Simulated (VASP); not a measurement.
# Mg7ZnO8 (P1) in VASP: further runs, part 2 of 2

VASP 6.6.1. Earlier steps stand in the parts before.

## (3) Single point, PBEsol

The input, INCAR:

```
SYSTEM = Mg7ZnO8
  ALGO = Normal
  EDIFF = 1E-7
  ENCUT = 520
  GGA = PS
  ISIF = 2
  ISMEAR = -1
  ISYM = 0
  LASPH = .TRUE.
  LCHARG = .FALSE.
  LREAL = Auto
  LWAVE = .FALSE.
  NBANDS = 276
  NELM = 100
  PREC = Accurate
  SIGMA = 0.05
```

The input, KPOINTS:

```
Automatic mesh
0
Gamma
  1 1 1
  0.25 0.25 0.25
```

The input, POSCAR:

```
Mg7ZnO8
1.0
    9.8602615867      0.0000000000      0.0000000000
    0.0000000000     11.3817764009      0.0000000000
    0.0000000000      0.0000000000     10.1464120075
Mg Zn O
42 6 48
Direct
    0.1650900000      0.0836030000      0.2459430000
    0.1688990000      0.0846980000      0.7458070000
    0.9987140000      0.3344380000      0.2434280000
    0.5018550000      0.0833950000      0.2456480000
    0.4989450000      0.0837450000      0.7457060000
    0.3334580000      0.3341480000      0.2452130000
    0.3336940000      0.3316670000      0.7463100000
    0.1674680000      0.5835810000      0.2461480000
    0.1659230000      0.5836170000      0.7466480000
    0.9992950000      0.8349830000      0.7434820000
    0.8337080000      0.0834730000      0.2445980000
    0.8330250000      0.0824200000      0.7464250000
    0.6685040000      0.3345120000      0.2462020000
    0.6671320000      0.3324080000      0.7448050000
    0.4997130000      0.5837050000      0.2459750000
    0.5005180000      0.5832800000      0.7465900000
    0.3335340000      0.8322740000      0.2466090000
    0.3334240000      0.8336220000      0.7461410000
    0.8335690000      0.5834990000      0.2463170000
    0.8346080000      0.5842620000      0.7451290000
    0.6681490000      0.8343330000      0.7432200000
    0.9990100000      0.1681510000      0.4963350000
    0.0007870000      0.1662440000      0.9954260000
    0.3335990000      0.1671830000      0.4934360000
    0.1653930000      0.4165750000      0.4962520000
    0.1667650000      0.4168290000      0.9955960000
    0.0008810000      0.6657860000      0.4957320000
    0.9994570000      0.6685300000      0.9959870000
    0.6677740000      0.1664780000      0.4960900000
    0.6663950000      0.1670840000      0.9962510000
    0.4999100000      0.4172370000      0.4963650000
    0.5014140000      0.4163440000      0.9961880000
    0.3333440000      0.6667950000      0.4968090000
    0.3336460000      0.6666630000      0.9956520000
    0.1672360000      0.9177120000      0.4955500000
    0.1664280000      0.9167930000      0.9962930000
    0.8329860000      0.4177600000      0.9931810000
    0.6663710000      0.6654020000      0.4960510000
    0.6678220000      0.6684100000      0.9956430000
    0.4997440000      0.9171760000      0.4955010000
    0.5009720000      0.9166840000      0.9962250000
    0.8336930000      0.9172240000      0.4921760000
    0.0013170000      0.3327220000      0.7477010000
    0.0015110000      0.8321460000      0.2476700000
    0.6657070000      0.8319570000      0.2478490000
    0.3336630000      0.1667870000      0.9984620000
    0.8346780000      0.4161600000      0.4969330000
    0.8334670000      0.9154680000      0.9963310000
    0.9997110000      0.1670850000      0.1910270000
    0.0001440000      0.1661260000      0.6927200000
    0.3335300000      0.1662530000      0.1958440000
    0.3340520000      0.1668620000      0.6887960000
    0.1667040000      0.4171570000      0.1915590000
    0.1675650000      0.4166490000      0.6926270000
    0.0004300000      0.6661580000      0.1920750000
    0.0006220000      0.6675520000      0.6915460000
    0.6674300000      0.1675610000      0.1920000000
    0.6667110000      0.1658830000      0.6922110000
    0.5009050000      0.4168590000      0.1923890000
    0.5000670000      0.4164120000      0.6926040000
    0.3335290000      0.6665120000      0.1917990000
    0.3333520000      0.6664430000      0.6930910000
    0.1673390000      0.9167640000      0.1922850000
    0.1673110000      0.9178070000      0.6919270000
    0.8330580000      0.4181240000      0.1886340000
    0.8343520000      0.4166920000      0.6944360000
    0.6667980000      0.6661350000      0.1918370000
    0.6670530000      0.6665020000      0.6919510000
    0.4999210000      0.9165350000      0.1922320000
    0.4999020000      0.9169840000      0.6918560000
    0.8335050000      0.9154450000      0.1942390000
    0.8336540000      0.9176220000      0.6875890000
    0.1656600000      0.0843370000      0.4419080000
    0.1674200000      0.0833830000      0.9420170000
    0.0000000000      0.3336440000      0.4390550000
    0.0001180000      0.3331900000      0.9447590000
    0.5009260000      0.0836750000      0.4414660000
    0.5001030000      0.0834180000      0.9423000000
    0.3330320000      0.3343490000      0.4416170000
    0.3338990000      0.3336450000      0.9425660000
    0.1672820000      0.5831040000      0.4422690000
    0.1662140000      0.5839130000      0.9426170000
    0.0009820000      0.8328410000      0.4445220000
    0.0004630000      0.8343000000      0.9392220000
    0.8338200000      0.0839950000      0.4404910000
    0.8332950000      0.0831760000      0.9426540000
    0.6667490000      0.3335310000      0.4426980000
    0.6670990000      0.3330900000      0.9407940000
    0.4995920000      0.5835070000      0.4420720000
    0.5009510000      0.5835710000      0.9428770000
    0.3333400000      0.8334380000      0.4423850000
    0.3336180000      0.8335830000      0.9426710000
    0.8336490000      0.5832850000      0.4421890000
    0.8337320000      0.5846800000      0.9411680000
    0.6663170000      0.8325870000      0.4448020000
    0.6667490000      0.8341210000      0.9389550000
```

Potentials or basis: VASP PAW PBE potentials, release 64 (Mg, Zn, O).

Run with:

```console
> cat potpaw_PBE.64/Mg/POTCAR potpaw_PBE.64/Zn/POTCAR potpaw_PBE.64/O/POTCAR > POTCAR
> mpirun -np 1 vasp_std > vasp.out
```

Run time: 41 min. Hardware: 1 thread of Intel Xeon 6975P-C (Granite Rapids), shared host; peak memory 1.6 GiB.

Results (log left out):

```yaml
Free_energy: -574.0477 eV
Pressure: -0.1 GPa
Largest_force: 0.080 eV/Å
Band_gap_on_the_k_mesh: 3.59 eV
```

Forces in eV/Å, atoms in the order of the input:
```
Mg   0.001 -0.001  0.003
Mg   0.000 -0.002  0.002
Mg   0.001  0.001  0.003
Mg  -0.002 -0.001  0.003
Mg   0.002 -0.001  0.001
Mg  -0.001  0.002  0.003
Mg   0.000  0.000  0.000
Mg   0.001 -0.002  0.002
Mg   0.001 -0.001  0.001
Mg   0.000  0.000  0.002
Mg   0.000  0.000  0.002
Mg   0.001 -0.001  0.001
Mg  -0.001  0.000 -0.001
Mg   0.000 -0.001  0.003
Mg   0.001 -0.002  0.002
Mg   0.000 -0.001  0.001
Mg  -0.001  0.001  0.001
Mg  -0.002  0.000  0.001
Mg   0.000 -0.001  0.001
Mg   0.000  0.001  0.003
Mg   0.000  0.001  0.000
Mg  -0.002 -0.002 -0.001
Mg  -0.003 -0.002  0.002
Mg  -0.003 -0.001  0.003
Mg   0.000  0.000  0.001
Mg  -0.001  0.001  0.004
Mg  -0.002 -0.001  0.002
Mg  -0.002 -0.001 -0.001
Mg  -0.001 -0.001  0.000
Mg   0.001  0.000  0.001
Mg  -0.002 -0.001  0.000
Mg  -0.001  0.001  0.002
Mg  -0.002 -0.002  0.001
Mg  -0.002 -0.001  0.003
Mg  -0.002  0.000  0.003
Mg   0.000  0.000  0.001
Mg  -0.001  0.000  0.004
Mg   0.000 -0.001  0.002
Mg  -0.001 -0.003  0.001
Mg  -0.001  0.001  0.004
Mg  -0.003  0.000  0.000
Mg   0.000  0.001  0.005
Zn   0.000 -0.001  0.000
Zn   0.001  0.002 -0.001
Zn  -0.002  0.003 -0.001
Zn   0.000  0.001  0.000
Zn  -0.002  0.002 -0.002
Zn   0.000  0.002 -0.002
O    0.000 -0.001 -0.007
O    0.000 -0.063 -0.019
O   -0.003  0.001  0.059
O    0.005  0.000 -0.005
O    0.003  0.002 -0.001
O    0.057  0.032 -0.022
O   -0.001 -0.062 -0.023
O    0.000 -0.002 -0.006
O    0.001 -0.001 -0.001
O    0.003  0.003 -0.002
O    0.002  0.000  0.000
O    0.001  0.001  0.000
O   -0.002  0.001 -0.004
O   -0.002  0.001  0.000
O    0.058  0.032 -0.021
O    0.002  0.001 -0.001
O   -0.002  0.000 -0.005
O   -0.059  0.032  0.044
O    0.002 -0.062 -0.022
O    0.001  0.001 -0.003
O   -0.054  0.033 -0.021
O    0.000 -0.001 -0.001
O   -0.003  0.060  0.023
O   -0.003 -0.003 -0.001
O    0.006  0.001 -0.002
O   -0.049 -0.031 -0.019
O    0.057 -0.032 -0.026
O    0.001  0.002  0.059
O    0.004  0.000 -0.002
O    0.056 -0.031 -0.020
O   -0.002 -0.002  0.001
O   -0.003  0.062 -0.019
O    0.006  0.001 -0.001
O    0.004  0.000 -0.001
O    0.001  0.001  0.059
O    0.056 -0.034 -0.028
O   -0.002  0.000 -0.001
O   -0.002  0.061 -0.019
O   -0.051 -0.030 -0.018
O    0.001  0.000 -0.002
O    0.000 -0.001 -0.002
O    0.004  0.001  0.000
O   -0.002  0.001 -0.001
O   -0.002  0.001  0.000
O   -0.001  0.062 -0.018
O   -0.001  0.000  0.001
O    0.005  0.002  0.057
O   -0.057 -0.031 -0.021
```

Levels at points of the mesh, in eV from the valence-band top:
```csv
k point,band 219,band 220,band 221,band 222,band 223,band 224,band 225,band 226
"(0.25, 0.25, 0.25)",-0.17,-0.11,-0.07,0.00,3.59,4.58,4.79,4.93
```

Caveat: the k points lie up to 0.64 Å⁻¹ apart; the PAW data sets were made with another functional, which shifts forces and pressure a little; a shifted mesh leaves out Γ, where band edges can lie. A k mesh can miss the band edges.
